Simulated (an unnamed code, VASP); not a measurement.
## Cross-check of BiN between VASP and the unnamed code

Aim: how closely do two programs agree when they are given the same cell, functional and k mesh? The cell is generated by rule, not measured, and may not be a known phase. The cell is taken from a series of runs on this material, whose earlier steps may have relaxed, scaled, displaced or heated it; both programs get it as it stands.

Method: plane waves, with VASP 6.6.1 beside it; PBEsol, in the unnamed code.

The structure was built from a prototype and need not be the compound's stable phase.

## Step 1: Starting point

The structure is cubic, space group Pm-3m (No. 221). Conventional cell: a = 3.138 Å, b = 3.138 Å, c = 3.138 Å, α = 90.00°, β = 90.00°, γ = 90.00°. Nearest to Bi lie 8 N at 2.72 Å. Nearest to N lie 8 Bi at 2.72 Å. Farther neighbours and most contacts between anions are not listed.

## Step 2: VASP: zone-centre phonons, PBEsol

Second derivatives magnify differences that forces hide, and they need a tight electronic threshold.

Lines of VASP's logs that name or quote its potential files are left out.

The input, INCAR:

```
SYSTEM = BiN
PREC = Accurate
ENCUT = 600
EDIFF = 1E-08
NELM = 120
ISMEAR = 1
SIGMA = 0.15
LREAL = .FALSE.
ALGO = Normal
GGA = PS
NBANDS = 16
LORBIT = 11
LWAVE = .FALSE.
LCHARG = .FALSE.
ISIF = 2
IBRION = 8
LASPH = .TRUE.
GGA_COMPAT = .FALSE.
KPAR = 2
```

The input, POSCAR:

```
BiN
1.0
    3.1376580057      0.0000000000      0.0000000000
    0.0000000000      3.1376580057      0.0000000000
    0.0000000000      0.0000000000      3.1376580057
Bi N
1 1
Direct
    0.0000000000      0.0000000000      0.0000000000
    0.5000000000      0.5000000000      0.5000000000
```

The input, KPOINTS:

```
Automatic mesh
0
Gamma
12 12 12
0 0 0
```

PAW data sets: Bi_d and N (PBE family, release 64).

Run with:

```bash
mpirun -np 2 vasp_std
```

Numbers of over 12 decimals in the logs are rounded to 6 here.

Log:

```text
[banner, memory and clock lines left out]
running    2 mpi-ranks, on    1 nodes
 distrk:  each k-point on    1 cores,    2 groups
 distr:  one band on    1 cores,    1 groups

 POSCAR found type information on POSCAR BiN
 POSCAR found :  2 types and       2 ions
|                                                                             |
|               ----> ADVICE to this user running VASP <----                  |
|                                                                             |
|     You enforced a specific xc type in the INCAR file but a different       |
|     [... a line on the potential file left out ...]
|     I HOPE YOU KNOW WHAT YOU ARE DOING!                                     |
|                                                                             |

 LDA part: xc-table for (Slater+PW92), standard interpolation
 POSCAR, INCAR and KPOINTS ok, starting setup
 FFT: planning ... GRIDC
 FFT: planning ... GRID_SOFT
 FFT: planning ... GRID
 WAVECAR not read
 entering main loop
       N       E                     dE             d eps       ncg     rms          rms(c)
DAV:   1     0.166952481952E+03    0.16695E+03   -0.11835E+04  2696   0.174E+03
DAV:   2    -0.117658111319E+01   -0.16813E+03   -0.16327E+03  3184   0.427E+02
DAV:   3    -0.120270020112E+02   -0.10850E+02   -0.10706E+02  3120   0.104E+02
DAV:   4    -0.122486674764E+02   -0.22167E+00   -0.22162E+00  3424   0.158E+01
DAV:   5    -0.122564411307E+02   -0.77737E-02   -0.77735E-02  3712   0.266E+00    0.750E+00
DAV:   6    -0.109041531341E+02    0.13523E+01   -0.15558E+01  4040   0.237E+01    0.485E+00
DAV:   7    -0.104776748448E+02    0.42648E+00   -0.21443E+00  3224   0.855E+00    0.150E+00
DAV:   8    -0.105113639496E+02   -0.33689E-01   -0.54631E-01  2816   0.473E+00    0.212E+00
DAV:   9    -0.104609557372E+02    0.50408E-01   -0.15275E-01  2864   0.226E+00    0.264E-01
DAV:  10    -0.104612391020E+02   -0.28336E-03   -0.26305E-03  3440   0.396E-01    0.190E-01
DAV:  11    -0.104611922867E+02    0.46815E-04   -0.26149E-04  3320   0.163E-01    0.486E-02
DAV:  12    -0.104611968701E+02   -0.45834E-05   -0.18435E-05  3600   0.379E-02    0.385E-02
DAV:  13    -0.104611942538E+02    0.26163E-05   -0.33781E-06  3584   0.174E-02    0.163E-02
DAV:  14    -0.104611939076E+02    0.34619E-06   -0.55376E-07  3464   0.563E-03    0.105E-02
DAV:  15    -0.104611938799E+02    0.27706E-07   -0.80120E-07  3240   0.880E-03    0.645E-04
DAV:  16    -0.104611938957E+02   -0.15810E-07   -0.14549E-08  2920   0.902E-04    0.381E-04
DAV:  17    -0.104611939136E+02   -0.17901E-07   -0.38898E-09  1776   0.402E-04    0.395E-05
DAV:  18    -0.104611939147E+02   -0.11069E-08   -0.39358E-10  1664   0.314E-04
   1 F= -.10461194E+02 E0= -.10460638E+02  d E =-.166722E-02
 Linear response reoptimize wavefunctions to high precision
DAV:   1    -0.104611939148E+02   -0.66393E-10   -0.51452E-11  1800   0.722E-05
 Linear response DOF=           2
 Linear response progress:
  Degree of freedom:   1/  2
       N       E                     dE             d eps       ncg     rms          rms(c)
RMM:   1    -0.313346091256E+00   -0.31335E+00    0.40651E-01  7871   0.103E+01
RMM:   2    -0.320570325809E+00   -0.72242E-02   -0.18763E-02 10596   0.122E+00    0.517E-02
RMM:   3    -0.320335126519E+00    0.23520E-03   -0.15237E-03 11525   0.327E-01    0.294E-02
RMM:   4    -0.319720204066E+00    0.61492E-03   -0.91065E-05 11499   0.895E-02    0.422E-03
RMM:   5    -0.319754532420E+00   -0.34328E-04   -0.12403E-05 12244   0.295E-02    0.281E-03
RMM:   6    -0.319740182816E+00    0.14350E-04   -0.17472E-06 12060   0.111E-02    0.857E-04
RMM:   7    -0.319745020233E+00   -0.48374E-05   -0.28633E-07 12436   0.401E-03    0.482E-04
RMM:   8    -0.319750204282E+00   -0.51840E-05   -0.12731E-07 12150   0.168E-03    0.443E-05
RMM:   9    -0.319749745422E+00    0.45886E-06   -0.25270E-08 12470   0.733E-04    0.197E-05
RMM:  10    -0.319749806078E+00   -0.60655E-07    0.11047E-08 12883   0.299E-04    0.384E-06
RMM:  11    -0.319749795766E+00    0.10311E-07    0.24862E-08 13036   0.142E-04    0.345E-06
RMM:  12    -0.319749752598E+00    0.43168E-07    0.44012E-08 12766   0.766E-05    0.778E-07
RMM:  13    -0.319749750480E+00    0.21188E-08    0.28344E-08 11710   0.490E-05    0.275E-07
 first order change of Fermi-energy   0.58933E-03
 force on displaced ion       1 direction 1 :   2.919  -0.000   0.000
 Linear response progress:
  Degree of freedom:   2/  2
       N       E                     dE             d eps       ncg     rms          rms(c)
RMM:   1    -0.227168977505E+00   -0.22717E+00    0.72684E-02 11898   0.230E+00
RMM:   2    -0.222598455003E+00    0.45705E-02   -0.53923E-03 11015   0.579E-01    0.851E-02
RMM:   3    -0.223195610605E+00   -0.59716E-03   -0.58447E-04 11757   0.163E-01    0.503E-02
RMM:   4    -0.223836197081E+00   -0.64059E-03   -0.17924E-04 11596   0.929E-02    0.116E-02
RMM:   5    -0.223849011087E+00   -0.12814E-04   -0.21568E-05 12121   0.328E-02    0.265E-03
RMM:   6    -0.223831438780E+00    0.17572E-04   -0.19770E-06 11992   0.862E-03    0.179E-03
RMM:   7    -0.223817505509E+00    0.13933E-04   -0.25179E-07 11838   0.302E-03    0.280E-04
RMM:   8    -0.223816092423E+00    0.14131E-05   -0.26694E-08 12213   0.103E-03    0.788E-05
RMM:   9    -0.223816042241E+00    0.50182E-07    0.12445E-08 12309   0.333E-04    0.392E-05
RMM:  10    -0.223815890431E+00    0.15181E-06   -0.74011E-08 12287   0.132E-04    0.654E-06
RMM:  11    -0.223815882902E+00    0.75296E-08   -0.50605E-08 12994   0.530E-05    0.305E-06
 first order change of Fermi-energy   0.71881E-03
 force on displaced ion       2 direction 1 :   2.957   0.000  -0.000
 Linear response finished
```

OUTCAR, selected parts (step 2):

```text
ion  position               nearest neighbor table
   1  0.000  0.000  0.000-   2 2.72   2 2.72   2 2.72   2 2.72   2 2.72   2 2.72   2 2.72   2 2.72

  LATTYP: Found a simple cubic cell.
 ALAT       =     3.1376580057

 Subroutine GETGRP returns: Found 48 space group operations
 (whereof 48 operations were pure point group operations)

The static configuration has the point symmetry O_h .

 Found     84 irreducible k-points:

   k-points           NKPTS =     84   k-points in BZ     NKDIM =     84   number of bands    NBANDS=     16

   dimension x,y,z NGX =    28 NGY =   28 NGZ =   28
   dimension x,y,z NGXF=    56 NGYF=   56 NGZF=   56

   ENCUT  =  600.0 eV  44.10 Ry    6.64 a.u.   6.27  6.27  6.27*2*pi/ulx,y,z

   NELECT =      20.0000    total number of electrons

 k-points in reciprocal lattice and weights: Automatic mesh
   0.00000000  0.00000000  0.00000000       0.001
   0.08333333  0.00000000  0.00000000       0.003
   0.16666667  0.00000000  0.00000000       0.003
   0.25000000  0.00000000  0.00000000       0.003
   0.33333333  0.00000000  0.00000000       0.003
   0.41666667  0.00000000  0.00000000       0.003
   0.50000000  0.00000000  0.00000000       0.002
   0.08333333  0.08333333  0.00000000       0.007
   0.16666667  0.08333333  0.00000000       0.014
[...]
0.50000000  0.50000000  0.41666667       0.003
   0.50000000  0.50000000  0.50000000       0.001

 average (electrostatic) potential at core
       1-101.3898       2 -58.7060

  Total        0.0020485      0.0020485      0.0020485      0.0000000      0.0000000      0.0000000
  in kB        0.1062500      0.1062500      0.1062500      0.0000000      0.0000000      0.0000000
  external PRESSURE =       0.1062500 kB  Pullay stress =       0.0000000 kB

  energy-cutoff  :      600.00
  volume of cell :       30.89
      direct lattice vectors                 reciprocal lattice vectors
     3.137658006  0.000000000  0.000000000     0.318709049  0.000000000  0.000000000
     0.000000000  3.137658006  0.000000000     0.000000000  0.318709049  0.000000000
     0.000000000  0.000000000  3.137658006     0.000000000  0.000000000  0.318709049

 POSITION                                       TOTAL-FORCE (eV/Angst)
 -----------------------------------------------------------------------------------
      0.00000      0.00000      0.00000         0.000000      0.000000      0.000000
      1.56883      1.56883      1.56883         0.000000      0.000000      0.000000
 -----------------------------------------------------------------------------------
    total drift:                               -0.000000      0.000000      0.000000

 Eigenvectors and eigenvalues of the dynamical matrix
 ----------------------------------------------------

   1 f  =    0.011493 THz     0.072214 2PiTHz    0.383373 cm-1     0.047532 meV
             X         Y         Z           dx          dy          dz
      0.000000  0.000000  0.000000    -0.968483    0.000000    0.000000
      1.568829  1.568829  1.568829    -0.249079    0.000000    0.000000

   2 f  =    0.011493 THz     0.072214 2PiTHz    0.383373 cm-1     0.047532 meV
             X         Y         Z           dx          dy          dz
      0.000000  0.000000  0.000000    -0.000000   -0.968483   -0.000000
      1.568829  1.568829  1.568829    -0.000000   -0.249079    0.000000

   3 f  =    0.011493 THz     0.072214 2PiTHz    0.383373 cm-1     0.047532 meV
             X         Y         Z           dx          dy          dz
      0.000000  0.000000  0.000000     0.000000   -0.000000    0.968483
      1.568829  1.568829  1.568829     0.000000    0.000000    0.249079

   4 f/i=    7.418484 THz    46.611708 2PiTHz  247.453983 cm-1    30.680370 meV
             X         Y         Z           dx          dy          dz
      0.000000  0.000000  0.000000     0.249079   -0.000000    0.000000
      1.568829  1.568829  1.568829    -0.968483    0.000000    0.000000

   5 f/i=    7.418484 THz    46.611708 2PiTHz  247.453983 cm-1    30.680370 meV
             X         Y         Z           dx          dy          dz
      0.000000  0.000000  0.000000    -0.000000    0.000000   -0.249079
      1.568829  1.568829  1.568829    -0.000000    0.000000    0.968483

   6 f/i=    7.418484 THz    46.611708 2PiTHz  247.453983 cm-1    30.680370 meV
             X         Y         Z           dx          dy          dz
      0.000000  0.000000  0.000000    -0.000000   -0.249079   -0.000000
      1.568829  1.568829  1.568829    -0.000000    0.968483    0.000000

 ELASTIC MODULI CONTR FROM IONIC RELAXATION (kBar)
 Direction    XX          YY          ZZ          XY          YZ          ZX
 --------------------------------------------------------------------------------
 XX           0.0000      0.0000      0.0000      0.0000      0.0000      0.0000
 YY           0.0000      0.0000      0.0000      0.0000      0.0000      0.0000
 ZZ           0.0000      0.0000      0.0000      0.0000      0.0000      0.0000
 XY           0.0000      0.0000      0.0000      0.0000      0.0000      0.0000
 YZ           0.0000      0.0000      0.0000      0.0000      0.0000      0.0000
 ZX           0.0000      0.0000      0.0000      0.0000      0.0000      0.0000
 --------------------------------------------------------------------------------
```

## Step 3: unnamed code: zone-centre phonons, PBEsol

The unnamed code runs on its default PAW (the set named soft_2) files.

The same cell, functional, mesh and smearing now go to the unnamed code, which takes its cutoff from its data sets.

The input, input.yaml:

```yaml
crystal:
  lattice:
    - [3.1376580057, 0.0, 0.0]
    - [0.0, 3.1376580057, 0.0]
    - [0.0, 0.0, 3.1376580057]
  atoms:
    - { symbol: Bi, position: [0.0, 0.0, 0.0] }
    - { symbol: "N", position: [0.5, 0.5, 0.5] }
kpoints:
  mp_grid: { grid: [12, 12, 12] }
hamiltonian:
  xc: pbesol
scf:
  occupations: { method: methfessel_paxton, width: 0.15 }
output:
  eigenvalues: true
phonons:
  method: dfpt
```

Run with:

```bash
dft run input.yaml --threads 4 --pin off --max-ram 7168MiB --backend cpu --events-out ev --progress --plain --runs-dir out
```

Log:

```text
Engine: dft, aarch64-unknown-linux-gnu
Pseudopotentials: kind: paw
Pseudopotential: Bi, paw, valence charge 15, recommended cutoff 420 eV (normal), Bi.paw
Pseudopotential: N, paw, valence charge 5, recommended cutoff 420 eV (normal), N.paw
Functional definition: PBEsol
  exchange = pbesol_x
  correlation = pbesol_c
Crystal: 2 atoms, lattice volume = 30.890 Å³
Basis set: ecut = 420 eV, 619 PW (Γ), exchange–correlation on 48×48×48 points (8 copies of the dense FFT grid, shifted against one another)
Bands: 14, of which v1, the nominal top of the filled ones, is band 10 counted from 1 (9 counted from 0)
Symmetry: 48 space group operations
k-points: 196 of 1728 (irreducible under 8 space group operations, time reversal used)
Non-local potential: Bi, projectors of the file, l = 0: 2, l = 1: 2, l = 2: 2, l = 3: 2
Non-local potential: N, projectors of the file, l = 0: 2, l = 1: 2, l = 2: 1
PAW form: soft (Blöchl's): semilocal exchange-correlation on the pseudo side does not see the compensation charge
PAW frozen core: Bi, regenerated for the run's functional, and the local potential with it (the file was generated under x = pbe(κ = 0.804, μ = 0.219515), c = pbe(β = 0.066725))
PAW frozen core: N, regenerated for the run's functional, and the local potential with it (the file was generated under x = pbe(κ = 0.804, μ = 0.219515), c = pbe(β = 0.066725))
PAW one-centre angular grid: Bi, 590 points (default); XC on 64 Gauss nodes
PAW one-centre angular grid: N, 110 points (default); XC on 64 Gauss nodes
Initial density: superposition of atomic densities (neutral atoms: chi_scale 0, normalization atom), corrected by the library's trained network
Initial wavefunctions: pseudopotential atomic-orbital guess
Functional: x = pbesol(κ = 0.804, μ = 0.123457), c = pbesol(β = 0.046)
SCF iter   1: F=—  HF=-12618.039837 eV  |F-HF|=—  |Δ(HF+E_count)|=         —  Δρ=1.67e-2  dr2=1.13e-1  ethr=1.77e-3  ⟨swp⟩=5.0  Hψ=13680  notcnv=0
preconditioner: auto → none  [metal: Δε(μ)=0.028 eV  Ē_g=19.991 eV  σ=0.150 eV  W_gap=0.15  n_scr=6 (ndim 8)  ℏωp=29.9 eV  f_vac=0.000  D(μ)=1.08/eV (n_scr^D=6)  sad-step TF]
SCF iter   2: F=—  HF=-12618.027855 eV  |F-HF|=—  |Δ(HF+E_count)|=   1.20e-2  S|Δr|=    0.00e0  Δρ=1.20e-2  dr2=6.30e-2  ethr=5.66e-4  ⟨swp⟩=1.0  Hψ=4312  notcnv=0
SCF iter   3: F=—  HF=-12618.015503 eV  |F-HF|=—  |Δ(HF+E_count)|=   1.24e-2  S|Δr|=    0.00e0  Δρ=9.70e-4  dr2=2.32e-4  ethr=3.15e-4  ⟨swp⟩=1.6  Hψ=2910  notcnv=0
SCF iter   4: F=—  HF=-12618.015620 eV  |F-HF|=—  |Δ(HF+E_count)|=   1.17e-4  S|Δr|=    0.00e0  Δρ=1.94e-4  dr2=3.54e-6  ethr=1.16e-6  ⟨swp⟩=2.1  Hψ=3464  notcnv=0
SCF iter   5: F=—  HF=-12618.015635 eV  |F-HF|=—  |Δ(HF+E_count)|=   1.47e-5  S|Δr|=    0.00e0  Δρ=4.99e-5  dr2=6.61e-7  ethr=1.77e-8  ⟨swp⟩=2.0  Hψ=4595  notcnv=0
SCF iter   6: F=—  HF=-12618.015621 eV  |F-HF|=—  |Δ(HF+E_count)|=   1.37e-5  S|Δr|=    0.00e0  Δρ=8.76e-6  dr2=1.84e-8  ethr=3.30e-9  ⟨swp⟩=2.0  Hψ=4281  notcnv=0
SCF iter   7: F=—  HF=-12618.015621 eV  |F-HF|=—  |Δ(HF+E_count)|=   1.78e-9  S|Δr|=    0.00e0  Δρ=2.17e-6  dr2=1.69e-9  ethr=9.21e-11  ⟨swp⟩=2.1  Hψ=3582  notcnv=0
SCF iter   8: F=—  HF=-12618.015621 eV  |F-HF|=—  |Δ(HF+E_count)|=  3.00e-10  S|Δr|=    0.00e0  Δρ=2.55e-7  dr2=1.95e-11  ethr=8.47e-12  ⟨swp⟩=2.0  Hψ=3117  notcnv=0
SCF iter   9: F=-12618.015621 eV  HF=-12618.015621 eV  |F-HF|=5.46e-12  |Δ(HF+E_count)|=  7.28e-12  S|Δr|=    0.00e0  Δρ=6.70e-8  dr2=1.36e-12  ethr=1.00e-12  ⟨swp⟩=6.0  Hψ=12062  notcnv=0
the search or the solves at the SCF's close seem to have found levels that the self-consistency loop had missed (the run counts 1). By its estimate they hold under 1e-12 electrons; where the run keeps them, the occupations were computed again with them
SCF 1 converged in 9 iterations: F = -12618.015621 eV  dr2 = 1.36e-12
  greatest PAW one-centre occupation: 0.990 electrons in one spin orbital (limit 2), on the Bi atom at site 0 (counted from 0), in its partial waves of l = 2
DFPT response loops at Γ: preconditioner auto → Kerker (q_TF=auto, 2.538 Å⁻¹) (partly filled bands, converged f_vac=0.000); β = 1.00, the filter's whole step (`scf.mixing.beta` (0.50) is not read by the response loops under this deck's `scf.mixing.preconditioner`; to damp them name `kerker` or `kerker_dos`, under which they read `scf.mixing.beta`, and type it under 1.00, their step now; both keys bind the ground state too); Broyden in place of MSR1
SCF converged after 9 iterations
Stability not checked: this state was not tested for a lower state beside it, because cold or Methfessel-Paxton smearing, or corrected tetrahedra, fill the levels in a way that the test cannot read (fill_not_monotonic; see scf.lower_state_search)
Free energy (F): -12618.015621 eV
Harris-Foulkes:  -12618.015621 eV  (|F-HF|=5.46e-12)
Internal energy: -12618.013955 eV  (E = F + TS)
E sigma→0 (E₀):  -12618.015204 eV
Entropy (-TS):   -0.001666 eV (-0.833 meV/atom)
Fermi energy:    14.088107 eV
--- Per-component energies (eV) ---
  E_band       = -11.167077
  E_kinetic    = 427.288378
  E_local      = -1300.054028  (includes V_loc(G=0)·N_el)
  E_nonlocal   = 611.036412
  E_hartree    = 388.065329
  E_xc         = -210.209380
  E_vxc        = -220.524055  (∫ρ·V_xc dr)
  E_paw        = -10630.583656  (= ΣΔE_a)
  E_vpaw       = -305.043995  (= ΣTr[D̂ρ^β])
  E_aug_tail   = -0.000452  (compensation charges beyond the density's cutoff)
  E_ewald      = -1903.674410
  E_core_change = 0.117851  (= ΣΔE_core)
  E_smearing   = -0.001666  (= −TS)
  E_closure    = 0.000000  (closes the sum)
  Σ components = -12618.015621   (vs F -12618.015621, Δ=0.00e0)
--- Band table (eV; the first three rows and the last of 196) ---
  k-point 0: bands = [... 6 lower, 5.8777, 12.1137, 12.1137, 12.1137, 21.4127, 21.4127, 21.4127, 21.4182]
  k-point 1: bands = [... 6 lower, 5.7026, 12.0694, 12.1955, 12.1955, 20.1035, 21.2999, 21.2999, 21.4811]
  k-point 2: bands = [... 6 lower, 5.1888, 12.0060, 12.4295, 12.4295, 18.7152, 20.9661, 20.9661, 21.6699]
  k-point 195: bands = [... 6 lower, 6.9177, 11.4961, 11.4961, 11.4961, 12.1630, 12.1630, 12.1630, 27.6525]
--- Phonons (Γ-DFPT): 2 representative perturbations + reference, on 196 of 1728 k-points (Σ response iterations 6) ---
  k mesh reduced under 8 symmetry operations, with k and −k counted as one. Each operation leaves every solved perturbation unchanged. A smaller set is not used because it would not reduce the number of displacements times k-points to solve
  ASR residual: 6.288e-5 → 0.000e0 eV/Å²; symmetrization residual: 2.057e-6 eV/Å²
  ASR residual per site (eV/Å²): 1.29e-5 6.29e-5
  Γ frequencies (cm⁻¹): -249.69 -249.69 -249.69 0.00 0.00 0.00
  non-analytic LO–TO correction: not included (Born effective charges unavailable; polar crystals: no LO–TO splitting at Γ)
```

Elapsed: 6 s, on 4 threads of Arm Neoverse V2, shared host.

The column dr2 measures how far the density is from self-consistency, as an energy; F and HF (Harris–Foulkes) agree once it is small.

## Step 4: Differences

Known differences besides the potentials themselves: the cutoff is 420 eV in the unnamed code and 600 eV in VASP; the unnamed code makes its cores anew for this functional, VASP keeps those of its PBE data sets. Total energies have different zeros and are not compared.

Compared:

| quantity | unnamed code | VASP | difference |
| --- | --- | --- | --- |
| optical mode 1 to 3 (imaginary, printed as negative) (cm⁻¹) | -249.7 | -247.5 | -2.2 |

Modes are paired by rising frequency, not by their patterns, so a pair may set unlike modes beside each other; they are those without the splitting of longitudinal modes.

## Step 5: Summary of results

```yaml
r_m_s_difference_of_the_optical_zone_centre_modes_each_program_s_sorted_by_frequency_zone_centre_phonons_pbesol: 2.2 cm⁻¹
```

What this shows: The r.m.s. difference of the optical zone-centre modes, each program's sorted by frequency is 2.2 cm⁻¹ (zone-centre phonons, PBEsol). How closely two codes agree says nothing of how well the functional describes the real material.

[Lines on the potential files, build, host, timing and source positions are cut from VASP's logs without a mark.]

[Logs are printed without paths, hosts, clocks, repeated set-up lines and the standing remarks that a program may print on its own settings, such as how far it seeks lower states.]

[Hosts, paths, dates, database ids (printed as entryN), source tags and the programs' standing remarks are cut or masked in the printed files.]

[VASP runs that did not converge can be left out without a line of their own.]
